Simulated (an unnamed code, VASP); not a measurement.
# AlN: VASP beside the unnamed code, part 2 of 2

One calculation is typed for both programs; each brings its own data sets. How far apart do they land? The cell is taken from a series of runs on this material, whose earlier steps may have relaxed, scaled, displaced or heated it; both programs get it as it stands.

VASP 6.6.1 and the unnamed code.

So far. Step 2 (unnamed code: single point, HSE06): The run ends at a pressure of 0.16 GPa.

**3. VASP: single point, HSE06**

Level of this step: HSE06; plane waves and PAW (Al, N) (VASP).

The same cell, functional, mesh and smearing now go to VASP, with its own data sets.

Lines of VASP's logs that name or quote its potential files are left out.

The run reads the wave functions of an earlier VASP run, which isn't shown here.

INCAR

```
SYSTEM = AlN
PREC = Accurate
ENCUT = 520
EDIFF = 1E-06
NELM = 100
ISMEAR = -1
SIGMA = 0.02
LREAL = .FALSE.
ALGO = Normal
LHFCALC = .TRUE.
AEXX = 0.25
GGA = PE
HFSCREEN = 0.208
LASPH = .TRUE.
NBANDS = 14
PRECFOCK = Fast
LORBIT = 11
LWAVE = .FALSE.
LCHARG = .FALSE.
KPAR = 8
ISIF = 2
```

POSCAR

```
AlN
1.0
    3.0642460200      0.0000000000      0.0000000000
    0.0000000000      3.0642460200      0.0000000000
    0.0000000000      0.0000000000      4.4242494925
Al N
2 2
Direct
    0.0000000000      0.0000000000      0.0000000000
    0.5000000000      0.5000000000      0.5000000000
    0.5000000000      0.0000000000      0.7500000000
    0.0000000000      0.5000000000      0.2500000000
```

KPOINTS

```
Automatic mesh
0
Gamma
6 6 4
0 0 0
```

Potentials, in the order of the species: Al and N (PBE family, release 64).

Started as:

```sh
$ mpirun -np 8 vasp_std
```

Numbers of over 12 decimals in the logs are rounded to 6 here.

The program printed:

```text
[banner, memory and clock lines left out]
running    8 mpi-ranks, on    1 nodes
 distrk:  each k-point on    1 cores,    8 groups
 distr:  one band on    1 cores,    1 groups

 POSCAR found type information on POSCAR AlN
 POSCAR found :  2 types and       4 ions
|                                                                             |
|           W    W    AA    RRRRR   N    N  II  N    N   GGGG   !!!           |
|           W    W   A  A   R    R  NN   N  II  NN   N  G    G  !!!           |
|           W    W  A    A  R    R  N N  N  II  N N  N  G       !!!           |
|           W WW W  AAAAAA  RRRRR   N  N N  II  N  N N  G  GGG   !            |
|           WW  WW  A    A  R   R   N   NN  II  N   NN  G    G                |
|           W    W  A    A  R    R  N    N  II  N    N   GGGG   !!!           |
|                                                                             |
|     For optimal performance we recommend to set                             |
|       NCORE = 2 up to number-of-cores-per-socket                            |
|     NCORE specifies how many cores store one orbital (NPAR=cpu/NCORE).      |
|     This setting can greatly improve the performance of VASP for DFT.       |
|     The default, NCORE=1 might be grossly inefficient on modern             |
|     multi-core architectures or massively parallel machines. Do your        |
|     Unfortunately you need to use the default for GW and RPA                |
|     calculations (for HF NCORE is supported but not extensively tested      |
|     yet).                                                                   |
|                                                                             |

 LDA part: xc-table for (Slater+PW92), standard interpolation
 found WAVECAR, reading the header
 POSCAR, INCAR and KPOINTS ok, starting setup
 FFT: planning ... GRIDC
 FFT: planning ... GRID_SOFT
 FFT: planning ... GRID
 reading WAVECAR
 the WAVECAR file was read successfully
 initial charge from wavefunction
 entering main loop
       N       E                     dE             d eps       ncg     rms          rms(c)
DAV:   1    -0.347814055659E+02   -0.34781E+02   -0.91884E-01  1218   0.676E+00    0.125E+01
DAV:   2    -0.347872836352E+02   -0.58781E-02   -0.14201E-02  1014   0.955E-01    0.823E+00
DAV:   3    -0.347860331520E+02    0.12505E-02   -0.35557E-04  1068   0.174E-01    0.494E+00
DAV:   4    -0.347855788317E+02    0.45432E-03   -0.13135E-04  1092   0.864E-02    0.291E+00
DAV:   5    -0.347854356481E+02    0.14318E-03   -0.37314E-05  1104   0.473E-02    0.168E+00
DAV:   6    -0.347853855300E+02    0.50118E-04   -0.11386E-05  1266   0.301E-02    0.964E-01
DAV:   7    -0.347853692417E+02    0.16288E-04   -0.41675E-06  1104   0.192E-02    0.558E-01
DAV:   8    -0.347853641213E+02    0.51204E-05   -0.12088E-06   726   0.107E-02    0.327E-01
DAV:   9    -0.347853626113E+02    0.15100E-05   -0.69470E-07   630   0.797E-03    0.187E-01
DAV:  10    -0.347853620677E+02    0.54358E-06   -0.31161E-07   576   0.475E-03
   1 F= -.34785362E+02 E0= -.34785362E+02  d E =-.431103E-11
```

From OUTCAR (step 3):

```text
ion  position               nearest neighbor table
   1  0.000  0.000  0.000-   3 1.89   4 1.89   4 1.89   3 1.89   2 3.10   2 3.10   2 3.10   2 3.10
                             2 3.10   2 3.10   2 3.10   2 3.10
   2  0.500  0.500  0.500-   3 1.89   4 1.89   3 1.89   4 1.89   1 3.10   1 3.10   1 3.10   1 3.10
                             1 3.10   1 3.10   1 3.10   1 3.10
   3  0.500  0.000  0.750-   1 1.89   2 1.89   2 1.89   1 1.89
   4  0.000  0.500  0.250-   1 1.89   2 1.89   1 1.89   2 1.89

  LATTYP: Found a simple tetragonal cell.
 ALAT       =     3.0642460200
 C/A-ratio  =     1.4438297263

 Subroutine GETGRP returns: Found  8 space group operations
 (whereof  8 operations were pure point group operations)

The static configuration has the point symmetry D_2d.

 Found     30 irreducible k-points:

   k-points           NKPTS =     30   k-points in BZ     NKDIM =    144   number of bands    NBANDS=     14

   dimension x,y,z NGX =    24 NGY =   24 NGZ =   36
   dimension x,y,z NGXF=    48 NGYF=   48 NGZF=   72

   ENCUT  =  520.0 eV  38.22 Ry    6.18 a.u.   5.70  5.70  8.23*2*pi/ulx,y,z

   NELECT =      16.0000    total number of electrons

 k-points in reciprocal lattice and weights: Automatic mesh
   0.00000000  0.00000000  0.00000000       0.007
   0.16666667  0.00000000  0.00000000       0.028
   0.33333333  0.00000000  0.00000000       0.028
   0.50000000  0.00000000  0.00000000       0.014
   0.16666667  0.16666667  0.00000000       0.028
   0.33333333  0.16666667  0.00000000       0.056
   0.50000000  0.16666667  0.00000000       0.028
   0.33333333  0.33333333  0.00000000       0.028
   0.50000000  0.33333333  0.00000000       0.028
[...]
0.50000000  0.33333333  0.50000000       0.028
   0.50000000  0.50000000  0.50000000       0.007

  exchange ACFDT corr.  =         0.00000000  see jH, gK, PRB 81, 115126

 average (electrostatic) potential at core
       1 -67.6293       2 -67.6293       3 -54.8603       4 -54.8603

 E-fermi :   5.5652

 k-point     1 :       0.0000    0.0000    0.0000
  band No.  band energies     occupation
    ...
      4       3.2411      2.00000
      5       3.2411      2.00000
      6       5.0142      2.00000
      7       5.1059      2.00000
      8       5.1059      2.00000
      9       9.7021      0.00000
     10      10.6528      0.00000
     11      15.3909      0.00000
     12      19.3400      0.00000
     13      19.3400      0.00000
    ...

 k-point     2 :       0.1667    0.0000    0.0000
  band No.  band energies     occupation
    ...
      4       2.0397      2.00000
      5       3.4462      2.00000
      6       3.7655      2.00000
      7       4.6799      2.00000
      8       5.1062      2.00000
      9      10.7968      0.00000
     10      11.7972      0.00000
     11      16.3594      0.00000
     12      18.6277      0.00000
     13      19.5289      0.00000
    ...

 k-point     3 :       0.3333    0.0000    0.0000
  band No.  band energies     occupation
    ...
      4       0.9541      2.00000
      5       1.6482      2.00000
      6       3.6935      2.00000
      7       3.9795      2.00000
      8       4.9956      2.00000
      9      12.6704      0.00000
     10      13.6043      0.00000
     11      17.0615      0.00000
     12      17.7373      0.00000
     13      18.0521      0.00000
    ...

  Total        0.2961131      0.2961131     -0.5376510      0.0000000      0.0000000     -0.0000000
  in kB       11.4203999     11.4203999    -20.7359618      0.0000000      0.0000000     -0.0000000
  external PRESSURE =       0.7016127 kB  Pullay stress =       0.0000000 kB

  energy-cutoff  :      520.00
  volume of cell :       41.54
      direct lattice vectors                 reciprocal lattice vectors
     3.064246020  0.000000000  0.000000000     0.326344554  0.000000000  0.000000000
     0.000000000  3.064246020  0.000000000     0.000000000  0.326344554  0.000000000
     0.000000000  0.000000000  4.424249493     0.000000000  0.000000000  0.226027036

 POSITION                                       TOTAL-FORCE (eV/Angst)
 -----------------------------------------------------------------------------------
      0.00000      0.00000      0.00000         0.000000     -0.000000     -0.000000
      1.53212      1.53212      2.21212        -0.000000      0.000000      0.000000
      1.53212      0.00000      3.31819         0.000000     -0.000000      0.000000
      0.00000      1.53212      1.10606         0.000000     -0.000000      0.000000
 -----------------------------------------------------------------------------------
    total drift:                                0.000114      0.000222      0.000001

  FREE ENERGIE OF THE ION-ELECTRON SYSTEM (eV)
  ---------------------------------------------------
  free  energy   TOTEN  =       -34.7853620677 eV

  energy  without entropy=      -34.7853620677  energy(sigma->0) =      -34.78536207

 total charge
# of ion       s       p       d       tot
------------------------------------------
    1        0.423   0.464   0.000   0.887
    2        0.423   0.464   0.000   0.887
    3        1.223   2.652   0.000   3.876
    4        1.223   2.652   0.000   3.876
--------------------------------------------------
tot          3.293   6.232   0.000   9.525

[... 3 further parts left out ...]
```

The run ends at a pressure of 0.07 GPa.

**4. Side by side**

Known differences besides the potentials themselves: exact exchange at q = 0 is treated differently, which shows on coarse meshes; VASP keeps PBE cores, the unnamed code makes them for the functional; the cutoff is 600 eV in the unnamed code and 520 eV in VASP; VASP takes a coarser grid for exact exchange (PRECFOCK = Fast). Total energies have different zeros and are not compared.

Compared:

```
              quantity  unnamed  VASP  difference
        pressure (GPa)    0.16   0.07       +0.09
gap on the k mesh (eV)   4.493  4.493       0.000
```

A gap on the mesh is an upper bound, since the band edges may lie between its points.

**5. Results**

| Property | Result |
| --- | --- |
| difference in gap on the k mesh (single point, HSE06) | -2.8e-4 eV |

What this shows: The difference in gap on the k mesh is -2.8e-4 eV (single point, HSE06), within the 0.08 eV picked in this series as the mark of a large difference. How closely two codes agree says nothing of how well the functional describes the real material.

[Lines on the potential files, build, host, timing and source positions are cut from VASP's logs without a mark.]

[Logs are printed without paths, hosts, clocks, repeated set-up lines and the standing remarks that a program may print on its own settings, such as how far it seeks lower states.]

[Hosts, paths, dates, database ids (printed as entryN), source tags and the programs' standing remarks are cut or masked in the printed files.]

[VASP runs that did not converge can be left out without a line of their own.]
